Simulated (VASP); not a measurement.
Calculation: PBE GGA, VASP's PBE PAW potentials (set 64) (plane waves; VASP 6.6.1).

A VASP calculation is set up with these files.

**KPOINTS**
```
Automatic mesh
0
Gamma
10 10 5
0 0 0
```

INCAR:
```
# general
SYSTEM   =  TiSe2
PREC     =  Accurate
ENCUT    =  500
LREAL    =  .FALSE.
LASPH    =  .TRUE.   # aspherical one-centre terms

# electronic loop
EDIFF    =  1E-6
NELM     =  100
ALGO     =  Normal   # blocked Davidson
LMAXMIX  =  4   # l cut-off of mixed one-centre charges

# smearing
ISMEAR   =  1   # Methfessel-Paxton
SIGMA    =  0.1

# functional
GGA      =  PE   # PBE

# ions
IBRION   =  2   # conjugate gradients
NSW      =  40
ISIF     =  3   # ions, shape and volume
EDIFFG   =  -0.02   # ionic stop

# output
LWAVE    =  .FALSE.
LCHARG   =  .FALSE.
```

File POSCAR:
```
TiSe2
1
    1.7701098488    -3.0659202635    -0.0000000000
    1.7701098488     3.0659202635     0.0000000000
   -0.0000000000     0.0000000000     6.5593839283
Ti Se
1 2
Direct
  0.0000000000   0.0000000000   0.0000000000
  0.3333330000   0.6666670000   0.2361886263
  0.6666670000   0.3333330000   0.7638113737
```

POTCAR, in this order: Ti_sv Se (PBE.64 set). Program: vasp_std.

The run wrote:

File OSZICAR:
```
       N       E                     dE             d eps       ncg     rms          rms(c)
DAV:   1     0.194908131933E+03    0.19491E+03   -0.11242E+04  1856   0.139E+03
DAV:   2    -0.666620799132E+00   -0.19557E+03   -0.19389E+03  2048   0.355E+02
DAV:   3    -0.208151684937E+02   -0.20149E+02   -0.19426E+02  2984   0.102E+02
DAV:   4    -0.213561727862E+02   -0.54100E+00   -0.54084E+00  2296   0.175E+01
DAV:   5    -0.213801674689E+02   -0.23995E-01   -0.23993E-01  2968   0.306E+00    0.124E+01
DAV:   6    -0.199446739730E+02    0.14355E+01   -0.48295E+01  2568   0.492E+01    0.120E+01
DAV:   7    -0.185574844729E+02    0.13872E+01   -0.32159E+01  2608   0.368E+01    0.506E+00
DAV:   8    -0.182620823947E+02    0.29540E+00   -0.47308E+00  2336   0.158E+01    0.221E+00
DAV:   9    -0.182074618486E+02    0.54621E-01   -0.42758E-01  2312   0.487E+00    0.560E-01
DAV:  10    -0.182081058366E+02   -0.64399E-03   -0.34807E-02  2456   0.141E+00    0.224E-01
DAV:  11    -0.182087984231E+02   -0.69259E-03   -0.19513E-02  2568   0.910E-01    0.211E-01
DAV:  12    -0.182080055462E+02    0.79288E-03   -0.43948E-03  2520   0.446E-01    0.463E-02
DAV:  13    -0.182080051781E+02    0.36815E-06   -0.10917E-04  2248   0.687E-02    0.234E-02
DAV:  14    -0.182079993818E+02    0.57963E-05   -0.83791E-05  2784   0.522E-02    0.488E-03
DAV:  15    -0.182080008219E+02   -0.14401E-05   -0.33086E-06  1920   0.147E-02    0.272E-03
DAV:  16    -0.182080009874E+02   -0.16552E-06   -0.69749E-08  1104   0.211E-03
   1 F= -.18208001E+02 E0= -.18208172E+02  d E =-.182080E+02
       N       E                     dE             d eps       ncg     rms          rms(c)
DAV:   1    -0.182092740233E+02   -0.12732E-02   -0.31747E-02  2344   0.225E+00    0.289E-01
DAV:   2    -0.182087898905E+02    0.48413E-03   -0.14134E-02  2192   0.108E+00    0.154E-01
DAV:   3    -0.182082343331E+02    0.55556E-03   -0.69339E-03  2480   0.524E-01    0.827E-02
DAV:   4    -0.182081326942E+02    0.10164E-03   -0.85915E-04  2488   0.258E-01    0.258E-02
DAV:   5    -0.182081447009E+02   -0.12007E-04   -0.65297E-05  2384   0.605E-02    0.138E-02
DAV:   6    -0.182081491992E+02   -0.44983E-05   -0.19550E-05  2904   0.216E-02    0.870E-03
DAV:   7    -0.182081496922E+02   -0.49297E-06   -0.25641E-06  1560   0.147E-02
   2 F= -.18208150E+02 E0= -.18208320E+02  d E =-.148705E-03
       N       E                     dE             d eps       ncg     rms          rms(c)
DAV:   1    -0.182084916147E+02   -0.34242E-03   -0.92746E-03  2352   0.122E+00    0.157E-01
DAV:   2    -0.182083479617E+02    0.14365E-03   -0.41710E-03  2200   0.586E-01    0.837E-02
DAV:   3    -0.182081853499E+02    0.16261E-03   -0.20424E-03  2480   0.284E-01    0.446E-02
DAV:   4    -0.182081555986E+02    0.29751E-04   -0.25447E-04  2512   0.140E-01    0.142E-02
DAV:   5    -0.182081588072E+02   -0.32086E-05   -0.19263E-05  2376   0.330E-02    0.750E-03
DAV:   6    -0.182081599352E+02   -0.11280E-05   -0.57337E-06  2096   0.119E-02    0.466E-03
DAV:   7    -0.182081599408E+02   -0.55475E-08   -0.94821E-07   976   0.828E-03
   3 F= -.18208160E+02 E0= -.18208324E+02  d E =-.158953E-03
       N       E                     dE             d eps       ncg     rms          rms(c)
DAV:   1    -0.182082062829E+02   -0.46348E-04   -0.80722E-03  1856   0.761E-01    0.572E-02
DAV:   2    -0.182082252022E+02   -0.18919E-04   -0.91951E-04  2128   0.208E-01    0.371E-02
DAV:   3    -0.182082012590E+02    0.23943E-04   -0.31885E-04  2416   0.120E-01    0.248E-02
DAV:   4    -0.182081960349E+02    0.52241E-05   -0.21159E-05  2760   0.401E-02    0.882E-03
DAV:   5    -0.182081961177E+02   -0.82856E-07   -0.35396E-06  2280   0.136E-02
   4 F= -.18208196E+02 E0= -.18208351E+02  d E =-.361770E-04
```

**OUTCAR**
```
------------------------ aborting loop because EDIFF is reached ----------------------------------------
  FORCE on cell =-STRESS in cart. coord.  units (eV):
  Direction    XX          YY          ZZ          XY          YZ          ZX
  --------------------------------------------------------------------------------------
  Total       -0.0080996     -0.0080996      0.0598766      0.0000000      0.0000000     -0.0000000
  in kB       -0.1816906     -0.1816906      1.3431504      0.0000000      0.0000000     -0.0000000
  external PRESSURE =       0.3265897 kB  Pullay stress =       0.0000000 kB
  volume of cell :       71.42
      direct lattice vectors                 reciprocal lattice vectors
     1.773688939 -3.072119430 -0.000000000     0.281898358 -0.162754089  0.000000000
     1.773688939  3.072119430  0.000000000     0.281898358  0.162754089  0.000000000
    -0.000000000 -0.000000000  6.553869484    -0.000000000 -0.000000000  0.152581616
  FREE ENERGIE OF THE ION-ELECTRON SYSTEM (eV)
  ---------------------------------------------------
  free  energy   TOTEN  =       -18.2081961177 eV

  energy  without entropy=      -18.2086593457  energy(sigma->0) =      -18.20835053

 reached required accuracy - stopping structural energy minimisation
```
(Selected blocks of OUTCAR.)

**CONTCAR**
```
TiSe2
   1.00000000000000
     1.7736889388261288   -3.0721194296969010   -0.0000000000000000
     1.7736889388261288    3.0721194296969010    0.0000000000000000
    -0.0000000000000000   -0.0000000000000000    6.5538694841593621
  Ti              Se
     1     2
Direct
     0.0000000000000000    0.0000000000000000    0.0000000000000000
     0.3333330000000032    0.6666669999999968    0.2356248655952913
     0.6666669999999968    0.3333330000000032    0.7643751344047087
```

Without a dispersion term in the relaxation, distances and binding between the weakly bound layers, chains or molecules are unreliable, and so is what depends on them.

The compound is TiSe2 in the 1T layered structure. This run relaxes it. Symmetry was kept, so distortions that lower it aren't found.
